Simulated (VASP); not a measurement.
# RuF2 (Fm-3m) in VASP: notebook

Runs on RuF2. Level: PBE+U. Tasks: single point.

All numbers are computed with VASP 6.6.1; they aren't measurements. Logs are shortened: lines on timing, memory, paths and dates and some standing lists are left out, and cuts for length are marked.

## 1. The structure

The structure is cubic, space group Fm-3m (No. 225). Conventional cell: a = 4.817 Å, b = 4.817 Å, c = 4.817 Å, α = 90.00°, β = 90.00°, γ = 90.00°. Ru (site symmetry m-3m) is surrounded by 8 F at 2.09 Å. F (site symmetry -43m) is surrounded by 4 Ru at 2.09 Å.

The cell comes from a database or a generator and needn't be the stable form of this composition.

## 2. Single point, PBE+U, collinear spin, ferrimagnetic start

The input, INCAR:

```
PREC = Accurate
ENCUT = 520
EDIFF = 1E-6
ISMEAR = 0
SIGMA = 0.05
LREAL = False
LASPH = True
NELM = 60
ALGO = Fast
ISIF = 2
LWAVE = False
LCHARG = False
ISPIN = 2
MAGMOM = 1 -0.5 0 0 0 0
LORBIT = 11
LMAXMIX = 4
LDAU = True
LDAUTYPE = 2
LDAUL = 2 -1
LDAUU = 4 0
LDAUJ = 0 0
LDAUPRINT = 1
GGA = PE
NBANDS = 41
```

The input, KPOINTS:

```
Automatic mesh
0
Gamma
  7 7 7
```

The input, POSCAR:

```
RuF2
1.0
    0.0000000000      2.4087449400      2.4087449400
    2.4087449400      0.0000000000      2.4087449400
    4.8174898800      4.8174898800      0.0000000000
Ru F
2 4
Direct
    0.0000000000      0.0000000000      0.0000000000
    0.0000000000      0.0000000000      0.5000000000
    0.2500000000      0.2500000000      0.1250000000
    0.2500000000      0.2500000000      0.6250000000
    0.7500000000      0.7500000000      0.3750000000
    0.7500000000      0.7500000000      0.8750000000
```

Potentials or basis: VASP PAW PBE potentials, release 64 (Ru_pv, F).

Command:

```sh
> cat potpaw_PBE.64/Ru_pv/POTCAR potpaw_PBE.64/F/POTCAR > POTCAR
> mpirun -np 1 vasp_std > vasp.out
```

OUTCAR:

```text
PREC = Accurate
   ENCUT = 520
   EDIFF = 1E-6
   ISMEAR = 0
   LREAL = False
   LASPH = True
   NELM = 60
   ISIF = 2
   ISPIN = 2
   LORBIT = 11
   GGA = PE

 ion  position               nearest neighbor table
   1  0.000  0.000  0.000-   6 2.09   6 2.09   3 2.09   4 2.09   5 2.09   6 2.09   3 2.09   3 2.09

   2  0.000  0.000  0.500-   5 2.09   5 2.09   3 2.09   4 2.09   5 2.09   6 2.09   4 2.09   4 2.09

   3  0.250  0.250  0.125-   1 2.09   1 2.09   1 2.09   2 2.09
   4  0.250  0.250  0.625-   2 2.09   2 2.09   1 2.09   2 2.09
   5  0.750  0.750  0.375-   1 2.09   2 2.09   2 2.09   2 2.09
   6  0.750  0.750  0.875-   1 2.09   2 2.09   1 2.09   1 2.09

  LATTYP: Found a trigonal (rhomboedric) cell.
 ALAT       =     5.9001960235
 COS(alpha) =     0.8333333333

  Lattice vectors:

 A1 = (   4.8174898800,   2.4087449400,  -2.4087449400)
 A2 = (   2.4087449400,   2.4087449400,  -4.8174898800)
 A3 = (   2.4087449400,   4.8174898800,  -2.4087449400)

Analysis of symmetry for initial positions (statically):
=====================================================================
 Subroutine PRICEL returns following result:

  LATTYP: Found a face centered cubic cell.
 ALAT       =     4.8174898800

  Lattice vectors:

 A1 = (   0.0000000000,   2.4087449400,   2.4087449400)
 A2 = (   2.4087449400,   0.0000000000,   2.4087449400)
 A3 = (   2.4087449400,   2.4087449400,   0.0000000000)

   2 primitive cells build up your supercell.

 Routine SETGRP: Setting up the symmetry group for a
 trigonal (rhombohedral) supercell.

 Subroutine GETGRP returns: Found 12 space group operations
 (whereof 12 operations were pure point group operations)
 out of a pool of 12 trial point group operations.

The static configuration has the point symmetry D_3d.

Analysis of symmetry for dynamics (positions and initial velocities):
=====================================================================
 Subroutine PRICEL returns following result:

  LATTYP: Found a face centered cubic cell.
 ALAT       =     4.8174898800

  Lattice vectors:

 A1 = (   0.0000000000,   2.4087449400,   2.4087449400)
 A2 = (   2.4087449400,   0.0000000000,   2.4087449400)
 A3 = (   2.4087449400,   2.4087449400,   0.0000000000)

   2 primitive cells build up your supercell.

 Routine SETGRP: Setting up the symmetry group for a
 trigonal (rhombohedral) supercell.

 Subroutine GETGRP returns: Found 12 space group operations
 (whereof 12 operations were pure point group operations)
 out of a pool of 12 trial point group operations.

The dynamic configuration has the point symmetry D_3d.

Analysis of structural, dynamic, and magnetic symmetry:
=====================================================================
 Subroutine PRICEL returns:
 Original cell was already a primitive cell.

 Routine SETGRP: Setting up the symmetry group for a
 trigonal (rhombohedral) supercell.

 Subroutine GETGRP returns: Found 12 space group operations
 (whereof 12 operations were pure point group operations)
 out of a pool of 12 trial point group operations.

[... 176 lines left out ...]
  o =  0.1321  v =  0.0000  0.0000  0.0000  0.0000  0.0000 -0.1089  0.6463  0.0003 -0.7552  0.0026      0.0000  0.0000  0.0000  0.0000  0.0000  0.0000  0.0000  0.0000  0.0000  0.0000
  o =  0.1321  v =  0.0000  0.0000  0.0000  0.0000  0.0000 -0.8092 -0.4989  0.0026 -0.3103 -0.0003      0.0000  0.0000  0.0000  0.0000  0.0000  0.0000  0.0000  0.0000  0.0000  0.0000
  o =  0.1420  v =  0.0000  0.0000  0.0000  0.0000  0.0000 -0.5774  0.5774 -0.0000  0.5774 -0.0000      0.0000  0.0000  0.0000  0.0000  0.0000  0.0000  0.0000  0.0000  0.0000  0.0000
  o =  0.6112  v =  0.1756  0.7741 -0.0235 -0.5985  0.1060  0.0000  0.0000  0.0000  0.0000  0.0000      0.0000  0.0000  0.0000  0.0000  0.0000  0.0000  0.0000  0.0000  0.0000  0.0000
  o =  0.6112  v =  0.7924  0.2441 -0.1060  0.5483 -0.0235  0.0000  0.0000  0.0000  0.0000  0.0000      0.0000  0.0000  0.0000  0.0000  0.0000  0.0000  0.0000  0.0000  0.0000  0.0000
  o =  0.8913  v =  0.0000  0.0000  0.0000  0.0000  0.0000 -0.0001  0.0018 -0.0335 -0.0019 -0.9994      0.0000  0.0000  0.0000  0.0000  0.0000  0.0000  0.0000  0.0000  0.0000  0.0000
  o =  0.8913  v =  0.0000  0.0000  0.0000  0.0000  0.0000  0.0021  0.0011  0.9994  0.0010 -0.0335      0.0000  0.0000  0.0000  0.0000  0.0000  0.0000  0.0000  0.0000  0.0000  0.0000
  o =  0.9041  v =  0.0041  0.0788  0.0458 -0.0747 -0.9930  0.0000  0.0000  0.0000  0.0000  0.0000      0.0000  0.0000  0.0000  0.0000  0.0000  0.0000  0.0000  0.0000  0.0000  0.0000
  o =  0.9041  v = -0.0886 -0.0408 -0.9930 -0.0478 -0.0458  0.0000  0.0000  0.0000  0.0000  0.0000      0.0000  0.0000  0.0000  0.0000  0.0000  0.0000  0.0000  0.0000  0.0000  0.0000
  o =  0.9641  v = -0.5774  0.5774 -0.0000  0.5774  0.0000  0.0000  0.0000  0.0000  0.0000  0.0000      0.0000  0.0000  0.0000  0.0000  0.0000  0.0000  0.0000  0.0000  0.0000  0.0000

atom =   2  type =  1  l = 2

 onsite density matrix

spin component  1

  0.1354 -0.0033  0.0017 -0.0033  0.0000
 -0.0033  0.1354  0.0008  0.0033 -0.0014
  0.0017  0.0008  0.8913  0.0008 -0.0000
 -0.0033  0.0033  0.0008  0.1354  0.0014
  0.0000 -0.0014 -0.0000  0.0014  0.8913

spin component  2

  0.7311 -0.1165  0.0258 -0.1165 -0.0000
 -0.1165  0.7311  0.0129  0.1165 -0.0224
  0.0258  0.0129  0.9006  0.0129 -0.0000
 -0.1165  0.1165  0.0129  0.7311  0.0224
 -0.0000 -0.0224 -0.0000  0.0224  0.9006

 occupancies and eigenvectors

  o =  0.1321  v = -0.7583 -0.6414  0.0025 -0.1169 -0.0010  0.0000  0.0000  0.0000  0.0000  0.0000      0.0000  0.0000  0.0000  0.0000  0.0000  0.0000  0.0000  0.0000  0.0000  0.0000
  o =  0.1321  v = -0.3028  0.5053  0.0010 -0.8081  0.0025  0.0000  0.0000  0.0000  0.0000  0.0000      0.0000  0.0000  0.0000  0.0000  0.0000  0.0000  0.0000  0.0000  0.0000  0.0000
  o =  0.1420  v =  0.5774 -0.5774  0.0000 -0.5774 -0.0000  0.0000  0.0000  0.0000  0.0000  0.0000      0.0000  0.0000  0.0000  0.0000  0.0000  0.0000  0.0000  0.0000  0.0000  0.0000
  o =  0.6112  v =  0.0000  0.0000  0.0000  0.0000  0.0000 -0.6766 -0.7266  0.0906  0.0500 -0.0600      0.0000  0.0000  0.0000  0.0000  0.0000  0.0000  0.0000  0.0000  0.0000  0.0000
  o =  0.6112  v =  0.0000  0.0000  0.0000  0.0000  0.0000  0.4484 -0.3618 -0.0600  0.8101 -0.0906      0.0000  0.0000  0.0000  0.0000  0.0000  0.0000  0.0000  0.0000  0.0000  0.0000
  o =  0.8913  v = -0.0022 -0.0011 -1.0000 -0.0011 -0.0000  0.0000  0.0000  0.0000  0.0000  0.0000      0.0000  0.0000  0.0000  0.0000  0.0000  0.0000  0.0000  0.0000  0.0000  0.0000
  o =  0.8913  v =  0.0000 -0.0019 -0.0000  0.0019  1.0000  0.0000  0.0000  0.0000  0.0000  0.0000      0.0000  0.0000  0.0000  0.0000  0.0000  0.0000  0.0000  0.0000  0.0000  0.0000
  o =  0.9041  v =  0.0000  0.0000  0.0000  0.0000  0.0000  0.0881  0.0347  0.9867  0.0534  0.1206      0.0000  0.0000  0.0000  0.0000  0.0000  0.0000  0.0000  0.0000  0.0000  0.0000
  o =  0.9041  v =  0.0000  0.0000  0.0000  0.0000  0.0000 -0.0108 -0.0817 -0.1206  0.0709  0.9867      0.0000  0.0000  0.0000  0.0000  0.0000  0.0000  0.0000  0.0000  0.0000  0.0000
  o =  0.9641  v =  0.0000  0.0000  0.0000  0.0000  0.0000  0.5774 -0.5774 -0.0000 -0.5774 -0.0000      0.0000  0.0000  0.0000  0.0000  0.0000  0.0000  0.0000  0.0000  0.0000  0.0000

 number of electron      55.9999997 magnetization       0.0002290

 Free energy of the ion-electron system (eV)
  ---------------------------------------------------
  ext. energy  EPLUGINS =         0.00000000
  ---------------------------------------------------
  free energy    TOTEN  =       -21.42090989 eV

  energy without entropy =      -21.41744726  energy(sigma->0) =      -21.41917858

 E-fermi :   9.6074     XC(G=0): -12.6291

 val. band max:        9.6071139050   @ k =  -0.1429   0.4286   0.2857
 cond. band min:       9.6324691239   @ k =  -0.1429   0.4286   0.1429
 fundamental gap:      0.0253552188
 Fermi energy:         9.6073969788

 spin component 1

 k-point     1 :       0.0000    0.0000    0.0000
  band No.  band energies     occupation
      1     -33.8439      1.00000
      2     -33.8439      1.00000
      3     -33.7207      1.00000
      4     -32.4161      1.00000
      5     -32.4158      1.00000
      6     -32.1105      1.00000
[... 2057 lines left out ...]
     39      22.8208      0.00000
     40      23.4551      0.00000

 [... further k-points ...]

 [bands above 40 left out]

------------------------ aborting loop because EDIFF is reached ----------------------------------------

  FORCE on cell =-STRESS in cart. coord.  units (eV):
  Direction    XX          YY          ZZ          XY          YZ          ZX
  --------------------------------------------------------------------------------------
  -------------------------------------------------------------------------------------
  Total       25.4436185     25.4436185     25.4436185      3.5904489     -3.5904489     -3.5904489
  in kB      729.2173947    729.2173947    729.2173947    102.9027307   -102.9027307   -102.9027307
  external PRESSURE =     729.2173947 kB  Pullay stress =       0.0000000 kB

 VOLUME and BASIS-vectors are now :
 -----------------------------------------------------------------------------
  energy-cutoff  :      520.00
  volume of cell :       55.90
      direct lattice vectors                 reciprocal lattice vectors
     0.000000000  2.408744940  2.408744940    -0.207576980  0.207576980  0.207576980
     2.408744940  0.000000000  2.408744940     0.207576980 -0.207576980  0.207576980
     4.817489880  4.817489880  0.000000000     0.103788490  0.103788490 -0.103788490

 POSITION                                       TOTAL-FORCE (eV/Angst)
 -----------------------------------------------------------------------------------
      0.00000      0.00000      0.00000        -0.000000     -0.000000     -0.000000
      2.40874      2.40874      0.00000        -0.000000     -0.000000     -0.000000
      1.20437      1.20437      1.20437        -0.592340     -0.592340      0.592340
      3.61312      3.61312      1.20437        -0.592041     -0.592041      0.592041
      3.61312      3.61312      3.61312         0.592041      0.592041     -0.592041
      6.02186      6.02186      3.61312         0.592340      0.592340     -0.592340
 -----------------------------------------------------------------------------------
    total drift:                                0.000000      0.000000      0.000000

  FREE ENERGIE OF THE ION-ELECTRON SYSTEM (eV)
  ---------------------------------------------------
  free  energy   TOTEN  =       -21.4209098868 eV

  energy  without entropy=      -21.4174472634  energy(sigma->0) =      -21.41917858

 total charge

# of ion       s       p       d       tot
------------------------------------------
    1        0.213   6.193   6.134  12.540
    2        0.213   6.193   6.135  12.541
    3        1.756   4.403   0.000   6.159
    4        1.756   4.403   0.000   6.159
    5        1.756   4.403   0.000   6.159
    6        1.756   4.403   0.000   6.159
--------------------------------------------------
tot          7.449  29.997  12.269  49.716

 magnetization (x)

# of ion       s       p       d       tot
------------------------------------------
    1        0.007   0.011   1.800   1.819
    2       -0.007  -0.011  -1.801  -1.819
    3        0.008  -0.045   0.000  -0.037
    4       -0.008   0.045   0.000   0.037
    5       -0.008   0.045   0.000   0.037
    6        0.008  -0.045   0.000  -0.037
--------------------------------------------------
tot         -0.000  -0.000  -0.000  -0.000
```

It took 6.3 min on 1 thread of Intel Xeon Platinum 8375C at 2.90GHz (Ice Lake), shared host; peak memory 0.31 GiB.

The run converged, but a check on its numbers failed (symmetry, net force, bounds or a known fault of this set-up), so they aren't taken as properties of the crystal.

Caveat: the pressure on the cell as given is tens of GPa; the result breaks the symmetry of the cell.

## 3. Single point, PBE+U, collinear spin, random start

This run uses another cell than the first one: it holds 3 atoms, not 6.

The input, INCAR:

```
SYSTEM = RuF2
ALGO     = Normal         ! electronic algorithm
EDIFF    = 1E-7           ! SCF threshold, eV
ENCUT    = 520            ! plane-wave cutoff, eV
GGA      = PE             ! functional
ISIF     = 2              ! what is computed and relaxed
ISMEAR   = 0              ! smearing method
ISPIN    = 2              ! spin polarisation
LASPH    = .True.         ! aspherical terms in the spheres
LCHARG   = .False.        ! write CHGCAR
LDAU     = .True.         ! DFT+U
LDAUJ    = 0 0          
LDAUL    = 2 -1           ! shell
LDAUPRINT= 1            
LDAUTYPE = 2            
LDAUU    = 4 0            ! U, eV
LMAXMIX  = 4              ! l up to which the mixer works
LORBIT   = 11             ! projections on sites
LREAL    = .False.        ! projectors in reciprocal space
LWAVE    = .False.        ! write WAVECAR
MAGMOM   = -0.58 0 0      ! initial moments
NBANDS   = 25             ! bands
NELM     = 60             ! most SCF steps
PREC     = Accurate       ! precision mode
SIGMA    = 0.05           ! smearing width, eV
```

The input, KPOINTS:

```
k-points
0
Gamma
  7 7 7
  0 0 0
```

The input, POSCAR:

```
RuF2
1.0
    0.0000000000      2.4087449400      2.4087449400
    2.4087449400      0.0000000000      2.4087449400
    2.4087449400      2.4087449400      0.0000000000
Ru F
1 2
Direct
    0.0000000000      0.0000000000      0.0000000000
    0.2500000000      0.2500000000      0.2500000000
    0.7500000000      0.7500000000      0.7500000000
```

Potentials or basis: VASP PAW PBE potentials, release 64 (Ru_pv, F).

Command:

```sh
> cat potpaw_PBE.64/Ru_pv/POTCAR potpaw_PBE.64/F/POTCAR > POTCAR
> mpirun -np 1 vasp_std > vasp.out
```

Wall time 63 s (1 thread of Intel Xeon Platinum 8375C at 2.90GHz (Ice Lake), shared host); peak memory 0.18 GiB.

Results (log left out):

* Free energy: -10.6656 eV
* Pressure: 71.9 GPa
* Band gap on the k mesh: none (metal or under the smearing width)
* Net moment: -2.00 μB per cell
* Site moments: Ru -1.88; F -0.03 μB
* Valence electrons inside the program's atomic spheres: Ru 12.54; F 6.16

Levels at points of the mesh, in eV from the Fermi level:
Spin up:
```
           k point  band 10  band 11  band 12  band 13  band 14  band 15  band 16  band 17
(0.00, 0.00, 0.00)    -6.45    -6.45    -2.50    -2.50     2.45     4.51     4.51     4.51
```
Spin down:
| k point | band 11 | band 12 | band 13 | band 14 | band 15 | band 16 | band 17 | band 18 | band 19 | band 20 |
| --- | --- | --- | --- | --- | --- | --- | --- | --- | --- | --- |
| (0.00, 0.00, 0.00) | -6.55 | -3.28 | -3.28 | 1.03 | 1.03 | 1.03 | 2.15 | 11.07 | 12.30 | 12.30 |

Eigenvalues of the final occupation matrices:
| site | spin | trace | eigenvalues |
| --- | --- | --- | --- |
| site 1 d | 1 | 2.16 | 0.12 0.12 0.12 0.90 0.90 |
| site 1 d | 2 | 4.03 | 0.74 0.74 0.74 0.90 0.90 |

Caveat: the pressure on the cell as given is tens of GPa.

## 4. Single point, PBE+U, collinear spin, ferromagnetic start

This run uses another cell than the first one: it holds 3 atoms, not 6.

The input, INCAR:

```
PREC     = Accurate       # precision mode
ENCUT    = 520            # plane-wave cutoff, eV
EDIFF    = 1E-6           # SCF threshold, eV
ISMEAR   = 0              # smearing method
SIGMA    = 0.05           # smearing width, eV
LREAL    = F              # projectors in reciprocal space
LASPH    = T              # aspherical terms in the spheres
NELM     = 80             # most SCF steps
ALGO     = Fast           # electronic algorithm
ISIF     = 2              # what is computed and relaxed
LWAVE    = F              # write WAVECAR
LCHARG   = T              # write CHGCAR
ISPIN    = 2              # spin polarisation
MAGMOM   = 1 0 0          # initial moments
LORBIT   = 11             # projections on sites
NUPDOWN  = 1              # fixed moment
LMAXMIX  = 4              # l up to which the mixer works
LDAU     = T              # DFT+U
LDAUTYPE = 2            
LDAUL    = 2 -1           # shell
LDAUU    = 4 0            # U, eV
LDAUJ    = 0 0          
LDAUPRINT= 1            
GGA      = PE             # functional
LELF     = T              # ELF
LVHAR    = T
```

The input, KPOINTS:

```
regular mesh
0
Gamma
  7 7 7
```

POSCAR is that of step 3.

Command:

```sh
> cat potpaw_PBE.64/Ru_pv/POTCAR potpaw_PBE.64/F/POTCAR > POTCAR
> mpirun -np 1 vasp_std > vasp.out
```

It took 48 s on 1 thread of Intel Xeon Platinum 8375C at 2.90GHz (Ice Lake), shared host; peak memory 0.17 GiB.

Results (log left out):

| Property | Result |
| --- | --- |
| Free energy | -9.8592 eV |
| Pressure | 66.7 GPa |
| Net moment | 1.00 μB per cell |
| Site moments | Ru +0.96; F +0.01 μB |
| Valence electrons inside the program's atomic spheres | Ru 12.58; F 6.14 |

Eigenvalues of the final occupation matrices:
```csv
site,spin,trace,eigenvalues
site 1 d,1,3.59,0.60 0.60 0.60 0.90 0.90
site 1 d,2,2.64,0.28 0.28 0.28 0.90 0.90
```

Caveat: the pressure on the cell as given is tens of GPa; the total moment is fixed, so each spin has its own Fermi level. The state reached can hang on the start; a lower one may exist.

## 5. Single point, PBE+U, collinear spin, ferromagnetic start

This run uses another cell than the first one: it holds 3 atoms, not 6.

The input, INCAR:

```
SYSTEM = RuF2
PREC = Accurate ; ENCUT = 520
EDIFF = 1E-6 ; ISMEAR = 0
SIGMA = 0.05 ; LREAL = .False.
LASPH = .True. ; NELM = 100
ALGO = Fast ; ISIF = 2
LWAVE = .False. ; LCHARG = .True.
ISPIN = 2 ; MAGMOM = 1 0 0
LORBIT = 11 ; LMAXMIX = 4
LDAU = .True. ; LDAUTYPE = 2
LDAUL = 2 -1 ; LDAUU = 3 0
LDAUJ = 0 0 ; LDAUPRINT = 1
GGA = PE ; LELF = .True.
LVHAR = .True.
```

The input, KPOINTS:

```
regular mesh
0
Gamma
  7 7 7
  0 0 0
```

POSCAR is that of step 4.

Command:

```sh
> cat potpaw_PBE.64/Ru_pv/POTCAR potpaw_PBE.64/F/POTCAR > POTCAR
> mpirun -np 1 vasp_std > vasp.out
```

Wall time 31 s (1 thread of Intel Xeon Platinum 8375C at 2.90GHz (Ice Lake), shared host); peak memory 0.18 GiB.

It converged, with:

```
Free energy                                           : -11.3085 eV
Pressure                                              : 71.1 GPa
Band gap on the k mesh                                : none (metal or under the smearing width)
Net moment                                            : 2.00 μB per cell
Site moments                                          : Ru +1.85; F +0.04 μB
Valence electrons inside the program's atomic spheres : Ru 12.53; F 6.15
```

Levels at points of the mesh, in eV from the Fermi level:
Spin up:
```csv
k point,band 13,band 14,band 15,band 16,band 17,band 18
"(0.00, 0.00, 0.00)",-3.09,1.02,1.02,1.02,1.97,12.10
```
Spin down:
```
           k point  band 9  band 10  band 11  band 12  band 13  band 14  band 15  band 16  band 17  band 18
(0.00, 0.00, 0.00)   -6.63    -6.63    -6.63    -2.32    -2.32     2.26     3.99     3.99     3.99    12.37
```

Eigenvalues of the final occupation matrices:
| site | spin | trace | eigenvalues |
| --- | --- | --- | --- |
| site 1 d | 1 | 4.00 | 0.74 0.74 0.74 0.89 0.89 |
| site 1 d | 2 | 2.17 | 0.13 0.13 0.13 0.89 0.89 |

Caveat: the pressure on the cell as given is tens of GPa. The state reached can hang on the start; a lower one may exist.

(Part 1 of 2 ends here.)
